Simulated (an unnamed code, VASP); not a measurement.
**Mo2CO2 in two plane-wave programs**

Wanted: the spread between two codes on one cell, functional and k mesh. Of the first pair: The structure shown is the start of the unnamed-code relaxation below; VASP solves that cell, so the two are compared at the walk's first step.

Calculated with the unnamed code; plane waves, with VASP 6.6.1 beside it; LDA.

## Step 1: Starting point

The cell holds 10 atoms: 2 C, 4 Mo and 4 O. Cell: a = 3.047 Å, b = 5.278 Å, c = 32.600 Å, α = 90.0°, β = 90.0°, γ = 90.0°. It derives from Mo2CO2. Vacuum lies along c.

## Step 2: unnamed code: relaxation, LDA

The unnamed code runs on its default PAW (the set named soft_2) files.

The two programs are compared at the cell with which this relaxation starts, whose forces are those of its first step.

input.yaml

```yaml
crystal:
  lattice:
    - [3.0473603928, 0.0, 0.0]
    - [0.0, 5.2781830292, 0.0]
    - [0.0, 0.0, 32.6]
  atoms:
    - { symbol: C, position: [0.0, 0.0035664919, 0.3091335484] }
    - { symbol: C, position: [0.5, 0.4964335081, 0.3043633841] }
    - { symbol: Mo, position: [0.0, 0.3455765243, 0.3406421393] }
    - { symbol: Mo, position: [0.5, 0.8210901424, 0.3408498319] }
    - { symbol: Mo, position: [0.5, 0.1544234757, 0.2728547932] }
    - { symbol: Mo, position: [1.0, 0.6789098576, 0.2726471006] }
    - { symbol: O, position: [0.5, 0.1682214929, 0.3725077349] }
    - { symbol: O, position: [1.0, 0.6651118404, 0.3759218282] }
    - { symbol: O, position: [0.0, 0.3317785071, 0.2409891976] }
    - { symbol: O, position: [0.5, 0.8348881596, 0.2375751044] }
  periodic: [true, true, false]
kpoints:
  mp_grid: { grid: [12, 8, 1] }
hamiltonian:
  xc: lda
scf:
  occupations: { method: methfessel_paxton, width: 0.15 }
output:
  forces: true
  stress: true
  eigenvalues: true
  write_density: true
  write_potential: true
  elf: true
  volumetric_format: npy
relax:
  adjacent_minimum: "off"
  f_tol: 0.002
  max_steps: 120
  cell: { stress_2d_tol: 0.005 }
```

The run is started by

```console
$ dft run input.yaml --threads 8 --pin off --max-ram 14336MiB --backend cpu --events-out ev --progress --plain --runs-dir out
```

Numbers of over 12 decimals in the logs are rounded to 6 here.

The log of the run:

```text
Engine: dft, aarch64-unknown-linux-gnu
Pseudopotentials: kind: paw
Pseudopotential: C, paw, valence charge 4, recommended cutoff 420 eV (normal), C.paw
Pseudopotential: Mo, paw, valence charge 14, recommended cutoff 420 eV (normal), Mo.paw
Pseudopotential: O, paw, valence charge 6, recommended cutoff 420 eV (normal), O.paw
Functional definition: SPW92
  exchange = slater_x
  correlation = pw_c
Crystal: 10 atoms, lattice volume = 524.356 Å³
Basis set: ecut = 420 eV, 10235 PW (Γ)
Bands: 54, of which v1, the nominal top of the filled ones, is band 44 counted from 1 (43 counted from 0)
Symmetry: 4 space group operations
Space group: P21/m (ITA 11), of the structure as read, at distance tolerance 8.1e-5 Å
k-points: 35 of 96
Non-local potential: C, projectors of the file, l = 0: 2, l = 1: 2, l = 2: 1
Non-local potential: Mo, projectors of the file, l = 0: 3, l = 1: 2, l = 2: 2, l = 3: 1
Non-local potential: O, projectors of the file, l = 0: 2, l = 1: 2, l = 2: 1
PAW form: soft (Blöchl's): semilocal exchange-correlation on the pseudo side does not see the compensation charge
PAW frozen core: C, regenerated for the run's functional, and the local potential with it (the file was generated under x = pbe(κ = 0.804, μ = 0.219515), c = pbe(β = 0.066725))
PAW frozen core: Mo, regenerated for the run's functional, and the local potential with it (the file was generated under x = pbe(κ = 0.804, μ = 0.219515), c = pbe(β = 0.066725))
PAW frozen core: O, regenerated for the run's functional, and the local potential with it (the file was generated under x = pbe(κ = 0.804, μ = 0.219515), c = pbe(β = 0.066725))
PAW one-centre angular grid: C, 110 points (default); XC on 64 Gauss nodes
PAW one-centre angular grid: Mo, 590 points (default); XC on 64 Gauss nodes
PAW one-centre angular grid: O, 110 points (default); XC on 64 Gauss nodes
Initial density: superposition of atomic densities (neutral atoms: chi_scale 0, normalization atom), corrected by the library's trained network
Initial wavefunctions: pseudopotential atomic-orbital guess
Functional: x = slater, c = lda
SCF iter   1: F=—  HF=-22077.888895 eV  |F-HF|=—  |Δ(HF+E_count)|=         —  Δρ=5.84e-3  dr2=1.21e-1  ethr=1.77e-3  ⟨swp⟩=11.9  Hψ=13239  notcnv=0
preconditioner: auto → LDOS  [metal: Δε(μ)=0.037 eV  Ē_g=8.732 eV  σ=0.150 eV  W_gap=0.20  n_scr=54 (ndim 8)  ℏωp=12.1 eV  f_vac=0.781  D(μ)=3.14/eV (n_scr^D=10)  β→1.0]
SCF iter   2: F=—  HF=-22077.874414 eV  |F-HF|=—  |Δ(HF+E_count)|=   1.45e-2  S|Δr|=    0.00e0  Δρ=3.17e-3  dr2=4.96e-2  ethr=1.37e-4  ⟨swp⟩=3.3  Hψ=5242  notcnv=0  defer=57
SCF iter   3: F=—  HF=-22077.860871 eV  |F-HF|=—  |Δ(HF+E_count)|=   1.35e-2  S|Δr|=    0.00e0  Δρ=6.69e-4  dr2=2.09e-3  ethr=5.64e-5  ⟨swp⟩=3.5  Hψ=4498  notcnv=0  defer=57
SCF iter   4: F=—  HF=-22077.860804 eV  |F-HF|=—  |Δ(HF+E_count)|=   6.72e-5  S|Δr|=    0.00e0  Δρ=2.26e-4  dr2=2.32e-4  ethr=2.38e-6  ⟨swp⟩=3.1  Hψ=3602  notcnv=0  defer=57
SCF iter   5: F=—  HF=-22077.860764 eV  |F-HF|=—  |Δ(HF+E_count)|=   3.97e-5  S|Δr|=    0.00e0  Δρ=4.23e-5  dr2=5.75e-6  ethr=2.63e-7  ⟨swp⟩=3.7  Hψ=4329  notcnv=0  defer=57
SCF iter   6: F=—  HF=-22077.860754 eV  |F-HF|=—  |Δ(HF+E_count)|=   9.72e-6  S|Δr|=    0.00e0  Δρ=8.06e-6  dr2=4.32e-7  ethr=6.53e-9  ⟨swp⟩=3.2  Hψ=4401  notcnv=0  defer=29
iter 7 did not close the SCF: its close was put off until two iterations running show no level that it waits for move by more than its bar (scf_convergence_deferred on its scf_iter line)
SCF iter   7: F=-22077.860754 eV  HF=-22077.860754 eV  |F-HF|=1.30e-8  |Δ(HF+E_count)|=   1.00e-7  S|Δr|=    0.00e0  Δρ=2.22e-6  dr2=2.46e-8  ethr=1.14e-10  ⟨swp⟩=28.0  Hψ=25903  notcnv=0
iter 8 did not close the SCF: its close was put off until two iterations running show no level that it waits for move by more than its bar (scf_convergence_deferred on its scf_iter line)
SCF iter   8: F=-22077.860754 eV  HF=-22077.860754 eV  |F-HF|=4.12e-9  |Δ(HF+E_count)|=   2.11e-8  S|Δr|=    0.00e0  Δρ=6.88e-7  dr2=1.18e-9  ethr=2.80e-11  ⟨swp⟩=13.2  Hψ=18815  notcnv=0
SCF iter   9: F=-22077.860754 eV  HF=-22077.860754 eV  |F-HF|=1.24e-10  |Δ(HF+E_count)|=   4.23e-9  S|Δr|=    0.00e0  Δρ=1.89e-7  dr2=9.97e-11  ethr=1.34e-12  ⟨swp⟩=11.9  Hψ=16997  notcnv=0
SCF 1 converged in 9 iterations: F = -22077.860754 eV  dr2 = 9.97e-11
  greatest PAW one-centre occupation: 0.999 electrons in one spin orbital (limit 2), on the Mo atom at site 4 (counted from 0), in its partial waves of l = 0
relax step   1: F+E_penalty+E_count = -22077.86075448 eV  Δ(F+E_penalty+E_count) = +0.000e0 eV  max|allowed force component| = 2.426e-1 eV/Å  Δτ_max = 0.0000 Å  P = -0.696 N/m  Ω = 524.356 Å³  fix = [c, alpha, beta]  reactions: c +0.000 N/m; alpha +0.000 N/m/rad  (9 SCF iters, dr2 threshold 1.00e-7 eV, accepted)
Crystal: 10 atoms, lattice volume = 518.818 Å³
[...]
SCF iter   9: F=-22078.111143 eV  HF=-22078.111143 eV  |F-HF|=4.07e-10  |Δ(HF+E_count)|=  5.46e-11  S|Δr|=    0.00e0  Δρ=3.77e-9  dr2=6.91e-14  ethr=1.00e-12  ⟨swp⟩=12.0  Hψ=11672  notcnv=0
SCF 27 converged in 9 iterations: F = -22078.111143 eV  dr2 = 6.91e-14
relax step  27: F+E_penalty+E_count = -22078.11114278 eV  Δ(F+E_penalty+E_count) = +7.735e-6 eV  max|allowed force component| = 2.473e-4 eV/Å  Δτ_max = 0.0000 Å  P = +0.000 N/m  Ω = 486.607 Å³  fix = [c, alpha, beta]  reactions: c +0.000 N/m; alpha +0.000 N/m/rad  stress off target by 7.44e-4 N/m on what of the cell is left free  SCF on the basis re-selected at this cell (its energy is not comparable with the rows above)  (9 SCF iters)
basis re-selected at this cell: Δ(F+E_penalty+E_count) = +7.735e-6 eV, ΔP = -0.000 N/m vs the last step (what re-selecting the basis moved, of the pressure what is left beyond the Pulay correction that the steps carried, after the strain that the cell walked since its last selection, with what the two solves' SCF thresholds leave and, on support functions, any second-order correction that the steps lacked; it is no m [...]
WARN: The output density's exchange-correlation potential varies sharply where the density is thin. Do not read a vacuum level from v_tot or v_xc, or from such a field of the output density. On a cell that repeats whose density bears no net charge and no dipole along the vacuum's axis use v_es (v_loc + v_h of the components); under efield.dipole_correction with no amplitude use v_es + v_field, which holds any externa [...]
SCF converged after 9 iterations
Stability not checked: this state was not tested for a lower state beside it, because cold or Methfessel-Paxton smearing, or corrected tetrahedra, fill the levels in a way that the test cannot read (fill_not_monotonic; see scf.lower_state_search)
Free energy (F): -22078.111143 eV
Harris-Foulkes:  -22078.111143 eV  (|F-HF|=4.07e-10)
Internal energy: -22078.116161 eV  (E = F + TS)
E sigma→0 (E₀):  -22078.112397 eV
Entropy (-TS):   0.005018 eV (0.502 meV/atom)
Fermi energy:    -7.115832 eV
Step filling:    the computed levels leave a gap of 0.0088 eV = 0.1 smearing widths at the electron count; against every level under it full and every level over it empty, smearing changes F+E_penalty+E_count by -0.657 meV and its σ→0 estimate by -1.911 meV
--- Per-component energies (eV) ---
  E_band       = -2353.661338
  E_kinetic    = 2648.708361
  E_local      = -296234.679015  (includes V_loc(G=0)·N_el)
  E_nonlocal   = 841.067702
  E_hartree    = 146273.811374
  E_xc         = -1117.930240
  E_vxc        = -1409.905857  (∫ρ·V_xc dr)
  E_paw        = -13125.622849  (= ΣΔE_a)
  E_vpaw       = -746.485408  (= ΣTr[D̂ρ^β])
  E_aug_tail   = 0.010145  (compensation charges beyond the density's cutoff)
  E_ewald      = 138634.113746
  E_core_change = 2.404616  (= ΣΔE_core)
  E_smearing   = 0.005018  (= −TS)
  E_closure    = -0.000000  (closes the sum)
  Σ components = -22078.111143   (vs F -22078.111143, Δ=0.00e0)
--- Forces (eV/Å), atoms counted from 1 ---
  atom   1  C      0.00000000    -0.00002253     0.00001710
  atom   2  C      0.00000000     0.00002253    -0.00001710
  atom   3  Mo     0.00000000    -0.00024725    -0.00000627
  atom   4  Mo     0.00000000    -0.00018709     0.00010953
  atom   5  Mo     0.00000000     0.00024725     0.00000627
  atom   6  Mo     0.00000000     0.00018709    -0.00010953
  atom   7  O      0.00000000     0.00018015     0.00007065
  atom   8  O      0.00000000     0.00015845    -0.00002766
  atom   9  O      0.00000000    -0.00018015    -0.00007065
  atom  10  O      0.00000000    -0.00015845     0.00002766
  max |Σ_I F_I| component: 5.42e-20 eV/Å
--- 2D stress c σ (N/m, compression-positive) ---
       -0.000419       0.000000       0.000000
        0.000000       0.000744      -0.000000
        0.000000      -0.000000       0.000000
  P = ½ c Tr σ = 0.0002 N/m
--- Band table (eV; the first three rows and the last of 35) ---
  k-point 0: bands = [... 40 lower, -8.4434, -8.1331, -7.7221, -7.3695, -7.0327, -6.5796, -5.8748, -5.5738, ... 6 higher]
  k-point 1: bands = [... 40 lower, -8.5542, -7.9893, -7.7239, -7.3710, -6.9570, -6.6589, -5.9878, -5.7855, ... 6 higher]
  k-point 2: bands = [... 40 lower, -8.6900, -7.9343, -7.7482, -7.3465, -6.8807, -6.7476, -6.4572, -5.6402, ... 6 higher]
  k-point 34: bands = [... 40 lower, -8.6704, -8.6704, -7.5031, -7.5031, -5.5035, -5.5035, -5.0356, -5.0356, ... 6 higher]
--- Relaxed structure (24 steps of the walk, 21 accepted, 3 SCFs on fresh bases) ---
  F+E_penalty+E_count = -22078.11114278 eV   max|allowed force component| = 2.473e-4 eV/Å   (the final SCF, on the basis selected at the relaxed cell)
  cell:  # Å, volume = 486.6066 Å³
    - [2.957386, 0.0, 0.0]
    - [0.0, 5.047222, 0]
    - [0.0, 0, 32.6]
  atoms:
    - { symbol: C, position: [0, 0.00404604, 0.309917] }
    - { symbol: C, position: [0.5, 0.495954, 0.303580] }
    - { symbol: Mo, position: [0, 0.390689, 0.344597] }
    - { symbol: Mo, position: [0.5, 0.818227, 0.347897] }
    - { symbol: Mo, position: [0.5, 0.109311, 0.268900] }
    - { symbol: Mo, position: [1.0, 0.681773, 0.265600] }
    - { symbol: O, position: [0.5, 0.187501, 0.374762] }
    - { symbol: O, position: [1.0, 0.703588, 0.385981] }
    - { symbol: O, position: [0, 0.312499, 0.238734] }
    - { symbol: O, position: [0.5, 0.796412, 0.227516] }
```

It took 5.9 min on 8 threads of Arm Neoverse V2, shared host.

(Continued in part 2 of 2.)

[Lines on the potential files, build, host, timing and source positions are cut from VASP's logs without a mark.]

[Logs are printed without paths, hosts, clocks, repeated set-up lines and the standing remarks that a program may print on its own settings, such as how far it seeks lower states.]

[Hosts, paths, dates, database ids (printed as entryN), source tags and the programs' standing remarks are cut or masked in the printed files.]

[VASP runs that did not converge can be left out without a line of their own.]
